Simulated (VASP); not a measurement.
All values below come from PBEsol GGA, VASP's PBE PAW potentials (set 64) (plane waves; VASP 6.6.1).

Input for VASP

**INCAR**
```
# general
SYSTEM  = InPS4
PREC    = Accurate
ENCUT   = 300
LREAL   = F   # projection in real space or not
LASPH   = T   # aspherical one-centre terms

# electronic loop
EDIFF   = 1E-6   # SCF stop (eV)
NELM    = 100   # most electronic steps
ALGO    = Normal   # blocked Davidson
LMAXMIX = 4

# smearing
ISMEAR  = -1   # Fermi-Dirac
SIGMA   = 0.05   # width (eV)

# functional
GGA     = PS

# ions
ISIF    = 2   # forces and stress, cell fixed

# output
LWAVE   = F
LCHARG  = F
```

### KPOINTS
```
Automatic mesh
0
Gamma
6 6 6
0 0 0
```

### POSCAR
```
InPS4
1
   -2.8063180000     2.8063180000     4.4489110000
    2.8063180000    -2.8063180000     4.4489110000
    2.8063180000     2.8063180000    -4.4489110000
In P S
1 1 4
Direct
  0.0000000000   0.0000000000   0.0000000000
  0.7500000000   0.2500000000   0.5000000000
  0.1013300000   0.5636400000   0.9268900000
  0.4363600000   0.3632500000   0.5376900000
  0.6367500000   0.1744400000   0.0731100000
  0.8255600000   0.8986700000   0.4623100000
```

POTCAR, in this order: In_d P S (PBE.64 set). Program: vasp_std.

What VASP printed:

OSZICAR:
```
       N       E                     dE             d eps       ncg     rms          rms(c)
DAV:   1     0.277298618745E+03    0.27730E+03   -0.13810E+04  1800   0.107E+03
DAV:   2    -0.244135533487E+01   -0.27974E+03   -0.27471E+03  2191   0.297E+02
DAV:   3    -0.285784278003E+02   -0.26137E+02   -0.26030E+02  2344   0.102E+02
DAV:   4    -0.293870702532E+02   -0.80864E+00   -0.80681E+00  2448   0.216E+01
DAV:   5    -0.294220633296E+02   -0.34993E-01   -0.34984E-01  2779   0.361E+00    0.196E+01
DAV:   6    -0.285289529514E+02    0.89311E+00   -0.17424E+00  2836   0.246E+01    0.119E+01
DAV:   7    -0.284442356135E+02    0.84717E-01   -0.10930E+00  2980   0.107E+01    0.261E+00
DAV:   8    -0.284289587790E+02    0.15277E-01   -0.17277E-01  2740   0.517E+00    0.209E+00
DAV:   9    -0.284305882500E+02   -0.16295E-02   -0.11326E-02  2599   0.120E+00    0.102E+00
DAV:  10    -0.284295552093E+02    0.10330E-02   -0.22165E-03  2881   0.652E-01    0.300E-01
DAV:  11    -0.284296074111E+02   -0.52202E-04   -0.30215E-04  2679   0.122E-01    0.453E-02
DAV:  12    -0.284296166352E+02   -0.92242E-05   -0.32629E-05  2590   0.445E-02    0.346E-02
DAV:  13    -0.284296197621E+02   -0.31269E-05   -0.44343E-06  2406   0.131E-02    0.212E-02
DAV:  14    -0.284296202397E+02   -0.47760E-06   -0.11315E-06  1573   0.116E-02
   1 F= -.28429620E+02 E0= -.28429620E+02  d E =-.103235E-09
```

### OUTCAR
```
------------------------ aborting loop because EDIFF is reached ----------------------------------------
  FORCE on cell =-STRESS in cart. coord.  units (eV):
  Direction    XX          YY          ZZ          XY          YZ          ZX
  --------------------------------------------------------------------------------------
  Total        3.7994309      3.7994309      2.5129725     -0.0000002     -0.0000000      0.0000000
  in kB       43.4351840     43.4351840     28.7283607     -0.0000020     -0.0000000      0.0000000
  external PRESSURE =      38.5329096 kB  Pullay stress =       0.0000000 kB
  volume of cell :      140.15
      direct lattice vectors                 reciprocal lattice vectors
    -2.806318000  2.806318000  4.448911000     0.000000000  0.178169402  0.112387054
     2.806318000 -2.806318000  4.448911000     0.178169402  0.000000000  0.112387054
     2.806318000  2.806318000 -4.448911000     0.178169402  0.178169402  0.000000000
 POSITION                                       TOTAL-FORCE (eV/Angst)
 -----------------------------------------------------------------------------------
      0.00000      0.00000      0.00000         0.000000      0.000000     -0.000000
      0.00000      2.80632      2.22446         0.000000      0.000000     -0.000000
      3.89854      1.30376     -1.16526         0.270291      0.854528      0.319129
      1.30376      1.71410      1.16526         0.854528     -0.270291     -0.319129
     -1.09222      1.50256      3.28365        -0.270291     -0.854528      0.319129
      1.50256      1.09222      5.61417        -0.854528      0.270291     -0.319129
 -----------------------------------------------------------------------------------
    total drift:                                0.000000      0.000000     -0.000002
  FREE ENERGIE OF THE ION-ELECTRON SYSTEM (eV)
  ---------------------------------------------------
  free  energy   TOTEN  =       -28.4296202397 eV

  energy  without entropy=      -28.4296202396  energy(sigma->0) =      -28.42962024
```
(Selected blocks of OUTCAR.)

File OUTCAR:
```
 val. band max:        3.3275118936   @ k =   0.5000   0.5000   0.0000

 cond. band min:       5.9222729313   @ k =   0.0000   0.0000   0.0000


 Fermi energy:         4.3025752413

 k-point     1 :       0.0000    0.0000    0.0000
  band No.  band energies     occupation
      1     -12.4451      2.00000
      2     -10.9041      2.00000
      3     -10.8140      2.00000
      4     -10.8140      2.00000
      5     -10.4974      2.00000
      6     -10.4956      2.00000
      7      -8.7595      2.00000
      8      -8.7595      2.00000
      9      -8.2809      2.00000
     10      -5.5202      2.00000
     11      -2.0873      2.00000
     12      -2.0873      2.00000
     13      -1.3470      2.00000
     14      -0.7720      2.00000
     15      -0.0383      2.00000
     16       1.2020      2.00000
     17       1.8080      2.00000
     18       1.8080      2.00000
     19       2.6435      2.00000
     20       2.6435      2.00000
     21       2.8685      2.00000
     22       5.9223      0.00000
     23       6.3357      0.00000
     24       7.3163      0.00000
     25       8.3767      0.00000

 k-point     2 :       0.1667   -0.0000    0.0000
  band No.  band energies     occupation
      1     -12.4175      2.00000
      2     -10.9008      2.00000
      3     -10.8116      2.00000
      4     -10.7801      2.00000
      5     -10.5005      2.00000
      6     -10.4915      2.00000
      7      -8.8641      2.00000
      8      -8.7918      2.00000
      9      -8.3733      2.00000
     10      -5.3174      2.00000
     11      -2.2357      2.00000
     12      -2.0345      2.00000
     13      -1.3603      2.00000
     14      -0.7042      2.00000
     15       0.2805      2.00000
     16       1.2531      2.00000
     17       1.7781      2.00000
     18       1.8249      2.00000
     19       2.2874      2.00000
     20       2.5503      2.00000
     21       2.7804      2.00000
     22       6.2519      0.00000
     23       6.6278      0.00000
...
```

At this cut-off the stress carries a Pulay error, which pulls relaxed volumes low. Unless said otherwise, spin-orbit coupling is left out, though it shifts the bands of the heavy elements here.

The structure comes from a computed database's InPS4 entry (I-4); how it stands against other phases isn't given here. The cell was not relaxed at this level, and its volume differs by -5.9 % from the start's.
